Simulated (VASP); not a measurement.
# PbO, self-consistent run: which settings are enough?

PbO, molecule in box, 2 atoms in the cell. PBE; PAW potentials O, Pb_d (PBE set). VASP 6.6.1. The cell is changed on purpose: last atom moved by 0.08 Å along z.

Wanted: energy within 2 meV/atom; forces within 0.01 eV/Å.

What the run is for: forces; Accuracy asked: standard.

Caution: the series after EDIFF ran at its loose choice, so their scatter is partly unfinished convergence.

POSCAR:
```
PbO
1.0
    9.0000000000      0.0000000000      0.0000000000
    0.0000000000      9.0000000000      0.0000000000
    0.0000000000      0.0000000000     11.0000000000
O Pb
1 1
Direct
    0.5014444400      0.5023333300      0.4157357700
    0.5014444400      0.5023333300      0.5977187800
```

The series start from Plane-wave cutoff (eV): 520; Electronic threshold (eV): 1e-6; Projection operators (LREAL): Auto, ROPT -0.00025; Electronic algorithm: ALGO=Normal; Placing of the Fermi level (EFERMI): EFERMI=MIDGAP. Each series keeps the choices made before it, and each single choice may use up half of a tolerance.

## Plane-wave cutoff (eV)

| Plane-wave cutoff (eV) | Energy less reference (meV/atom) | Forces, largest deviation (eV/Å) | SCF iterations |
|---|---|---|---|
| 400 | -1.9 | 0.011 | 36 |
| 460 | 1.0 | 0.003 | 39 |
| 520 | 1.7 | 0.007 | 34 |
| 600 | 0.9 | 0.004 | 33 |
| 720 (reference) | 0.0 | 0.000 | 33 |

Chosen: 600, the loosest value from which every tighter one stays within half of the tolerance.

## Electronic threshold (eV)

| Electronic threshold (eV) | Energy less reference (meV/atom) | Forces, largest deviation (eV/Å) | SCF iterations |
|---|---|---|---|
| 0.001 | -0.3 | 0.041 | 26 |
| 0.0001 | 0.0 | 0.000 | 29 |
| 1e-5 | 0.0 | 0.002 | 29 |
| 1e-6 | 0.0 | 0.000 | 33 |
| 1e-7 | 0.0 | 0.000 | 37 |
| 1e-8 (reference) | 0.0 | 0.000 | 40 |

Chosen: 0.0001.

## Projection operators (LREAL)

| Projection operators (LREAL) | Energy less reference (meV/atom) | Forces, largest deviation (eV/Å) | SCF iterations | Time (s) |
|---|---|---|---|---|
| Auto, ROPT -0.005 | -7.2 | 0.008 | 29 | 80 |
| Auto, ROPT -0.002 | -4.2 | 0.016 | 29 | 79 |
| Auto, ROPT -0.001 | -1.7 | 0.007 | 29 | 88 |
| Auto, ROPT -0.0005 | -2.1 | 0.005 | 29 | 89 |
| Auto, ROPT -0.00025 | -0.6 | 0.005 | 29 | 79 |
| Auto, ROPT -0.0001 | -0.4 | 0.000 | 29 | 86 |
| False (reference) | 0.0 | 0.000 | 29 | 78 |

Chosen: Auto, ROPT -0.00025.

## Electronic algorithm

| Electronic algorithm | Energy less reference (meV/atom) | Forces, largest deviation (eV/Å) | SCF iterations |
|---|---|---|---|
| ALGO=Normal | 0.0 | 0.000 | 29 |
| ALGO=Fast | 0.0 | 0.003 | 23 |
| ALGO=VeryFast (reports convergence, but ends in another state) | 5188.0 | 9.631 | 44 |
| ALGO=All ISEARCH=1 | 0.0 | 0.021 | 26 |
| ALGO=All ISEARCH=0 | 0.0 | 0.014 | 19 |
| ALGO=Damped TIME=0.4 | 0.0 | 0.023 | 23 |
| ALGO=Damped TIME=0.1 | 0.1 | 0.022 | 37 |

Chosen: ALGO=Normal.

All of these runs have EDIFF = 0.0001, as chosen above, so part of the differences may be unfinished self-consistency.

## All choices together

| Input | Energy less reference (meV/atom) | Forces, largest deviation (eV/Å) | Time (s) |
|---|---|---|---|
| the program's defaults (naive) | 7.1 | 0.166 | 13 |
| chosen settings | 0.3 | 0.005 | 79 |
| reference settings throughout | 0.0 | 0.000 | 148 |

The tolerance is met.

Values of the reference run: Forces: 0, 0, 1.489, 0, 0, -1.489 eV/Å.

## The input

INCAR:
```
ALGO = Normal
EDIFF = 1E-4
EFERMI = MIDGAP
ENCUT = 600
GGA = PE
GGA_COMPAT = False
ISIF = 0
ISMEAR = 0
LASPH = True
LCHARG = False
LREAL = Auto
LWAVE = False
NELM = 120
NELMDL = -8
PREC = Accurate
ROPT = -0.00025 -0.00025
SIGMA = 0.03
```

KPOINTS:
```
k-points
0
Gamma
  1 1 1
```

Commands:
```
cat potpaw_PBE.64/O/POTCAR potpaw_PBE.64/Pb_d/POTCAR > POTCAR
mpirun -np 1 vasp_gam > vasp.out
```

The chosen input took VASP 6.6.1 79 s on 1 core (Intel Xeon Platinum 8259CL @ 2.50GHz (Skylake/Cascade Lake)), a shared host.

## An input that fails: too few bands

VASP's message: The number of bands is not sufficient to hold all electrons. I am sorry, but this calculation does not make sense. If you want to calculate only selected states, you need to set either EFERMI or EREF. EREF specifies around which energy states are supposed to be calculated. I found NBANDS = 9, NELECT = ….

Changes against the starting input:
```
- NELM = 120
+ NELM = 95
+ NBANDS = 9
```
